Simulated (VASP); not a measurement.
Method: r2SCAN meta-GGA, VASP's PBE PAW potentials (set 64) (plane waves; VASP).

VASP ran on this input.

**KPOINTS**
```
kpoints
0
Gamma
  11 11 11
```

INCAR:
```
SYSTEM = Ce
PREC = Accurate; ENCUT = 400; LREAL = .FALSE.
LASPH = .TRUE.
EDIFF = 1E-6; NELM = 100; ALGO = Normal
LMAXMIX = 6; LMIXTAU = .TRUE.
ISMEAR = 1; SIGMA = 0.1
METAGGA = R2SCAN
IBRION = 2; NSW = 60; ISIF = 3
EDIFFG = -0.01
LWAVE = .FALSE.; LCHARG = .FALSE.
```

POSCAR:
```
Ce
1.0
  2.8819539686   0.0000000000   0.0000000000
  0.0000000000   2.8819539686   0.0000000000
  0.0000000000   0.0000000000   2.8819539686
Ce
1
direct
  0.0000000000   0.0000000000   0.0000000000
```

POTCAR, in this order: Ce (PBE.64 set). Program: vasp_std.

Output of the run:

**OUTCAR**
```
 ion  position               nearest neighbor table
   1  0.000  0.000  0.000-
  LATTYP: Found a simple cubic cell.
 ALAT       =     2.8819539686
 Subroutine PRICEL returns:
 Original cell was already a primitive cell.
 Subroutine GETGRP returns: Found 48 space group operations
The static configuration has the point symmetry O_h .
The dynamic configuration has the point symmetry O_h .
 Subroutine INISYM returns: Found 48 space group operations
 Subroutine IBZKPT returns following result:
 Found     56 irreducible k-points:

 Following reciprocal coordinates:
            Coordinates               Weight
  0.000000  0.000000  0.000000      1.000000
  0.090909  0.000000  0.000000      6.000000
  0.181818  0.000000  0.000000      6.000000
  0.272727  0.000000  0.000000      6.000000
  0.363636  0.000000  0.000000      6.000000
  0.454545  0.000000  0.000000      6.000000
  0.090909  0.090909  0.000000     12.000000
  0.181818  0.090909  0.000000     24.000000
  0.272727  0.090909  0.000000     24.000000
  0.363636  0.090909  0.000000     24.000000
...
```

OSZICAR:
```
       N       E                     dE             d eps       ncg     rms          rms(c)
DAV:   1     0.676509703819E+02    0.67651E+02   -0.45642E+03  1120   0.132E+03
DAV:   2    -0.297276169696E+02   -0.97379E+02   -0.95674E+02  1696   0.213E+02
DAV:   3    -0.344275053824E+02   -0.46999E+01   -0.45612E+01  1372   0.670E+01
DAV:   4    -0.347004588825E+02   -0.27295E+00   -0.24448E+00  2072   0.131E+01
DAV:   5    -0.347104115848E+02   -0.99527E-02   -0.99449E-02  1862   0.247E+00    0.191E+01
DAV:   6    -0.301974820329E+02    0.45129E+01   -0.85241E+00  1574   0.245E+01    0.398E+00
DAV:   7    -0.305685921380E+02   -0.37111E+00   -0.32452E+00  1694   0.162E+01    0.681E+00
DAV:   8    -0.304598599820E+02    0.10873E+00   -0.59994E-01  1738   0.739E+00    0.464E-01
DAV:   9    -0.304491776049E+02    0.10682E-01   -0.15736E-01  1788   0.358E+00    0.908E-01
DAV:  10    -0.304887140635E+02   -0.39536E-01   -0.62274E-02  1482   0.151E+00    0.346E-01
DAV:  11    -0.304899647731E+02   -0.12507E-02   -0.12819E-02  2020   0.930E-01    0.914E-02
DAV:  12    -0.304899192155E+02    0.45558E-04   -0.53731E-04  1988   0.195E-01    0.139E-01
DAV:  13    -0.304902656169E+02   -0.34640E-03   -0.15065E-03  1756   0.383E-01    0.424E-02
DAV:  14    -0.304903029281E+02   -0.37311E-04   -0.43943E-05  1552   0.625E-02    0.432E-02
DAV:  15    -0.304902976324E+02    0.52957E-05   -0.15394E-05  1868   0.352E-02    0.424E-02
DAV:  16    -0.304902967357E+02    0.89664E-06   -0.24168E-05  1772   0.524E-02    0.313E-02
DAV:  17    -0.304902866204E+02    0.10115E-04   -0.76995E-05  1790   0.788E-02    0.690E-03
DAV:  18    -0.304902881478E+02   -0.15273E-05   -0.34285E-06  1416   0.199E-02    0.515E-03
DAV:  19    -0.304902880868E+02    0.61003E-07   -0.20651E-06  1286   0.136E-02
   1 F= -.30490288E+02 E0= -.30490762E+02  d E =-.304903E+02
       N       E                     dE             d eps       ncg     rms          rms(c)
DAV:   1    -0.305421463784E+02   -0.51858E-01   -0.10645E+00  1434   0.118E+01    0.285E+00
DAV:   2    -0.305266884042E+02    0.15458E-01   -0.12144E+00  1610   0.966E+00    0.201E+00
DAV:   3    -0.304929273626E+02    0.33761E-01   -0.38820E-01  1616   0.548E+00    0.671E-01
DAV:   4    -0.304909329265E+02    0.19944E-02   -0.94737E-03  1750   0.877E-01    0.211E-01
DAV:   5    -0.304909723307E+02   -0.39404E-04   -0.28059E-03  2042   0.378E-01    0.790E-02
DAV:   6    -0.304909399530E+02    0.32378E-04   -0.48488E-05  1504   0.669E-02    0.762E-02
DAV:   7    -0.304909068525E+02    0.33100E-04   -0.48185E-04  1798   0.182E-01    0.222E-02
DAV:   8    -0.304909179934E+02   -0.11141E-04   -0.27951E-05  1696   0.571E-02    0.323E-03
DAV:   9    -0.304909177845E+02    0.20884E-06   -0.96395E-07  1062   0.831E-03
   2 F= -.30490918E+02 E0= -.30491446E+02  d E =-.629698E-03
       N       E                     dE             d eps       ncg     rms          rms(c)
DAV:   1    -0.304945096095E+02   -0.35916E-02   -0.71863E-02  1460   0.302E+00    0.765E-01
DAV:   2    -0.304938266248E+02    0.68298E-03   -0.90504E-02  1590   0.271E+00    0.545E-01
DAV:   3    -0.304911109962E+02    0.27156E-02   -0.25513E-02  1560   0.141E+00    0.138E-01
DAV:   4    -0.304910345396E+02    0.76457E-04   -0.26268E-04  1496   0.147E-01    0.754E-02
DAV:   5    -0.304910277057E+02    0.68338E-05   -0.25017E-04  1918   0.125E-01    0.194E-02
DAV:   6    -0.304910283140E+02   -0.60828E-06   -0.66764E-06  1414   0.231E-02
   3 F= -.30491028E+02 E0= -.30491555E+02  d E =-.740227E-03
       N       E                     dE             d eps       ncg     rms          rms(c)
DAV:   1    -0.304924432711E+02   -0.14156E-02   -0.29392E-02  1442   0.195E+00    0.494E-01
DAV:   2    -0.304920382072E+02    0.40506E-03   -0.35730E-02  1570   0.169E+00    0.340E-01
DAV:   3    -0.304910224322E+02    0.10158E-02   -0.10460E-02  1546   0.903E-01    0.101E-01
DAV:   4    -0.304909727804E+02    0.49652E-04   -0.16749E-04  1612   0.119E-01    0.398E-02
DAV:   5    -0.304909724696E+02    0.31080E-06   -0.74504E-05  1930   0.632E-02    0.957E-03
DAV:   6    -0.304909739354E+02   -0.14658E-05   -0.18698E-06  1042   0.129E-02    0.105E-02
DAV:   7    -0.304909720877E+02    0.18477E-05   -0.62607E-06  1626   0.222E-02    0.277E-03
DAV:   8    -0.304909743081E+02   -0.22204E-05   -0.11396E-06   684   0.120E-02    0.394E-04
DAV:   9    -0.304909743795E+02   -0.71421E-07   -0.14506E-07   602   0.646E-03
   4 F= -.30490974E+02 E0= -.30491505E+02  d E =-.686293E-03
       N       E                     dE             d eps       ncg     rms          rms(c)
DAV:   1    -0.304913892730E+02   -0.41496E-03   -0.78273E-03  1460   0.999E-01    0.252E-01
DAV:   2    -0.304913003785E+02    0.88894E-04   -0.97100E-03  1576   0.885E-01    0.179E-01
DAV:   3    -0.304910182080E+02    0.28217E-03   -0.27601E-03  1564   0.463E-01    0.469E-02
DAV:   4    -0.304910101238E+02    0.80842E-05   -0.31436E-05  1464   0.515E-02    0.236E-02
DAV:   5    -0.304910095630E+02    0.56084E-06   -0.26160E-05  1906   0.394E-02    0.600E-03
DAV:   6    -0.304910095503E+02    0.12623E-07   -0.37015E-07   652   0.625E-03
   5 F= -.30491010E+02 E0= -.30491539E+02  d E =-.721464E-03
```

### OUTCAR
```
------------------------ aborting loop because EDIFF is reached ----------------------------------------
  FORCE on cell =-STRESS in cart. coord.  units (eV):
  Direction    XX          YY          ZZ          XY          YZ          ZX
  --------------------------------------------------------------------------------------
  Total       -0.0021603     -0.0021603     -0.0021603     -0.0000000      0.0000000     -0.0000000
  in kB       -0.1466683     -0.1466683     -0.1466683     -0.0000000      0.0000000     -0.0000000
  external PRESSURE =      -0.1466683 kB  Pullay stress =       0.0000000 kB
  volume of cell :       23.60
      direct lattice vectors                 reciprocal lattice vectors
     2.868322107  0.000000000 -0.000000000     0.348635879 -0.000000000  0.000000000
     0.000000000  2.868322107  0.000000000    -0.000000000  0.348635879 -0.000000000
    -0.000000000  0.000000000  2.868322107     0.000000000 -0.000000000  0.348635879
 POSITION                                       TOTAL-FORCE (eV/Angst)
 -----------------------------------------------------------------------------------
      0.00000      0.00000      0.00000         0.000000      0.000000      0.000000
 -----------------------------------------------------------------------------------
    total drift:                               -0.000000      0.000000     -0.000000
  FREE ENERGIE OF THE ION-ELECTRON SYSTEM (eV)
  ---------------------------------------------------
  free  energy   TOTEN  =       -30.4910095503 eV

  energy  without entropy=      -30.4925988032  energy(sigma->0) =      -30.49153930

 reached required accuracy - stopping structural energy minimisation
```
(Selected blocks of OUTCAR.)

CONTCAR:
```
Ce
   1.00000000000000
     2.8683221071979976    0.0000000000000000   -0.0000000000000000
     0.0000000000000000    2.8683221071979976    0.0000000000000000
    -0.0000000000000000    0.0000000000000000    2.8683221071979976
  Ce
     1
Direct
     0.0000000000000000    0.0000000000000000    0.0000000000000000
```

The structure was generated: Ce was put into the simple-cubic type (Pm-3m), which need not be its known phase. This run relaxes it. Symmetry was kept, so distortions that lower it aren't found. The start is the result of an earlier pass. The run is not spin-polarised, so no magnetic state was tried.
